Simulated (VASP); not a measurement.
Computed with PBE GGA, VASP's PBE PAW potentials (set 64) (plane waves; VASP 6.6.1).

VASP ran on this input.

### KPOINTS
```
Automatic mesh
0
G
8 8 8
0 0 0
```

**INCAR**
```
ALGO=Normal
EDIFF=1E-7
EDIFFG=-0.01
ENCUT=480
GGA=PE
IBRION=2
ISIF=3
ISMEAR=0
LASPH=.TRUE.
LCHARG=.FALSE.
LMAXMIX=6
LREAL=.FALSE.
LWAVE=.FALSE.
NELM=100
NSW=40
PREC=Accurate
PSTRESS=20
SIGMA=0.05
SYSTEM=EuS
```

### POSCAR
```
EuS
1
   -0.0000000000     2.9064459592     2.9064459592
    2.9064459592     0.0000000000     2.9064459592
    2.9064459592     2.9064459592     0.0000000000
Eu S
1 1
Direct
  0.0000000000   0.0000000000   0.0000000000
  0.5000000000   0.5000000000   0.5000000000
```

POTCAR, in this order: Eu_2 S (PBE.64 set). Program: vasp_std.

Output

OUTCAR:
```
 ion  position               nearest neighbor table
   1  0.000  0.000  0.000-   2 2.91   2 2.91   2 2.91   2 2.91   2 2.91   2 2.91
   2  0.500  0.500  0.500-   1 2.91   1 2.91   1 2.91   1 2.91   1 2.91   1 2.91
  LATTYP: Found a face centered cubic cell.
 ALAT       =     5.8128919184
 Subroutine PRICEL returns:
 Original cell was already a primitive cell.
 Subroutine GETGRP returns: Found 48 space group operations
The static configuration has the point symmetry O_h .
The dynamic configuration has the point symmetry O_h .
 Subroutine INISYM returns: Found 48 space group operations
 Subroutine IBZKPT returns following result:
 Found     29 irreducible k-points:

 Following reciprocal coordinates:
            Coordinates               Weight
  0.000000  0.000000  0.000000      1.000000
  0.125000  0.000000  0.000000      8.000000
  0.250000  0.000000  0.000000      8.000000
  0.375000  0.000000  0.000000      8.000000
  0.500000  0.000000  0.000000      4.000000
  0.125000  0.125000  0.000000      6.000000
  0.250000  0.125000  0.000000     24.000000
  0.375000  0.125000  0.000000     24.000000
  0.500000  0.125000  0.000000     24.000000
 -0.375000  0.125000  0.000000     24.000000
 -0.250000  0.125000  0.000000     24.000000
 -0.125000  0.125000  0.000000     12.000000
  0.250000  0.250000  0.000000      6.000000
  0.375000  0.250000  0.000000     24.000000
  0.500000  0.250000  0.000000     24.000000
 -0.375000  0.250000  0.000000     24.000000
 -0.250000  0.250000  0.000000     12.000000
  0.375000  0.375000  0.000000      6.000000
  0.500000  0.375000  0.000000     24.000000
 -0.375000  0.375000  0.000000     12.000000
  0.500000  0.500000  0.000000      3.000000
  0.375000  0.250000  0.125000     24.000000
  0.500000  0.250000  0.125000     48.000000
 -0.375000  0.250000  0.125000     24.000000
  0.500000  0.375000  0.125000     24.000000
 -0.375000  0.375000  0.125000     48.000000
 -0.250000  0.375000  0.125000     24.000000
 -0.375000  0.500000  0.125000     12.000000
 -0.250000  0.500000  0.250000      6.000000
   k-points           NKPTS =     29   k-points in BZ     NKDIM =     29   number of bands    NBANDS=     11
   number of dos      NEDOS =    301   number of ions     NIONS =      2
   total plane-waves  NPLWV =  27000
   dimension x,y,z NGX =    30 NGY =   30 NGZ =   30
   dimension x,y,z NGXF=    60 NGYF=   60 NGZF=   60
   ions per type =               1   1
   PREC   = accura    normal or accurate (medium, high low for compatibility)
   ISTART =      0    job   : 0-new  1-cont  2-samecut
   ICHARG =      2    charge: 1-file 2-atom 10-const
   ISPIN  =      1    spin polarized calculation?
   LNONCOLLINEAR =      F non collinear calculations
   LSORBIT =      F    spin-orbit coupling
   INIWAV =      1    electr: 0-lowe 1-rand  2-diag
   ENCUT  =  480.0 eV  35.28 Ry    5.94 a.u.   7.34  7.34  7.34*2*pi/ulx,y,z
   NELM   =    100;   NELMIN=  2; NELMDL= -5     # of ELM steps
   EDIFF  = 0.1E-06   stopping-criterion for ELM
   LREAL  =      F    real-space projection
   NLSPLINE    = F    spline interpolate recip. space projectors
   LMAXMIX     =    6 max onsite mixed and CHGCAR
   VOSKOWN=      0    Vosko Wilk Nusair interpolation
   EDIFFG = -.1E-01   stopping-criterion for IOM
   NSW    =     40    number of steps for IOM
   NBLOCK =      1;   KBLOCK =     40    inner block; outer block
   IBRION =      2    ionic relax: 0-MD 1-quasi-New 2-CG
   NFREE  =      1    steps in history (QN), initial steepest desc. (CG)
   ISIF   =      3    stress and relaxation
   ISYM   =      2    0-nonsym 1-usesym 2-fastsym
   TEIN   =    0.0    initial temperature
   TEBEG  =    0.0;   TEEND  =   0.0 temperature during run
   SMASS  =  -3.00    Nose mass-parameter (am)
...
```

**OSZICAR**
```
       N       E                     dE             d eps       ncg     rms          rms(c)
DAV:   1     0.726974498931E+02    0.72697E+02   -0.56947E+03   654   0.106E+03
DAV:   2    -0.368670248388E+01   -0.76384E+02   -0.72029E+02   937   0.295E+02
DAV:   3    -0.107749012694E+02   -0.70882E+01   -0.68571E+01  1048   0.683E+01
DAV:   4    -0.108931580717E+02   -0.11826E+00   -0.11803E+00  1025   0.769E+00
DAV:   5    -0.108953150249E+02   -0.21570E-02   -0.21564E-02  1030   0.102E+00    0.148E+01
DAV:   6    -0.106096068410E+02    0.28571E+00   -0.85637E-01  1028   0.567E+00    0.102E+01
DAV:   7    -0.106259228867E+02   -0.16316E-01   -0.18442E-01  1076   0.291E+00    0.301E+00
DAV:   8    -0.106269104610E+02   -0.98757E-03   -0.27143E-02  1012   0.113E+00    0.109E-01
DAV:   9    -0.106272514577E+02   -0.34100E-03   -0.79429E-04   838   0.246E-01    0.114E-01
DAV:  10    -0.106275588201E+02   -0.30736E-03   -0.46875E-04   797   0.161E-01    0.697E-02
DAV:  11    -0.106275493709E+02    0.94492E-05   -0.67261E-05  1033   0.600E-02    0.196E-02
DAV:  12    -0.106275502439E+02   -0.87308E-06   -0.31362E-06   829   0.144E-02    0.145E-02
DAV:  13    -0.106275502812E+02   -0.37229E-07   -0.62714E-07  1060   0.718E-03
   1 F= -.10014585E+02 E0= -.10014585E+02  d E =-.100146E+02
```

OUTCAR:
```
------------------------ aborting loop because EDIFF is reached ----------------------------------------
  FORCE on cell =-STRESS in cart. coord.  units (eV):
  Direction    XX          YY          ZZ          XY          YZ          ZX
  --------------------------------------------------------------------------------------
  Total        0.6137878      0.6137878      0.6137878      0.0000000      0.0000000     -0.0000000
  in kB       20.0268236     20.0268236     20.0268236      0.0000000      0.0000000     -0.0000000
  external PRESSURE =       0.0268236 kB  Pullay stress =      20.0000000 kB
  volume of cell :       49.10
      direct lattice vectors                 reciprocal lattice vectors
     0.000000000  2.906445959  2.906445959    -0.172031411  0.172031411  0.172031411
     2.906445959  0.000000000  2.906445959     0.172031411 -0.172031411  0.172031411
     2.906445959  2.906445959  0.000000000     0.172031411  0.172031411 -0.172031411
  FREE ENERGIE OF THE ION-ELECTRON SYSTEM (eV)
  ---------------------------------------------------
  free  energy   TOTEN  =       -10.6275502812 eV

  energy  without entropy=      -10.6275502812  energy(sigma->0) =      -10.62755028
  enthalpy is  TOTEN    =       -10.0145845914 eV   P V=        0.6129656898

 reached required accuracy - stopping structural energy minimisation
```
(Selected blocks of OUTCAR.)

The 4f electrons are frozen in the core of the lanthanide potential, so 4f levels, which can set the real gap, and their magnetism are missing.

The compound is EuS in the rock salt structure. It was relaxed first under an external pressure of 2 GPa.
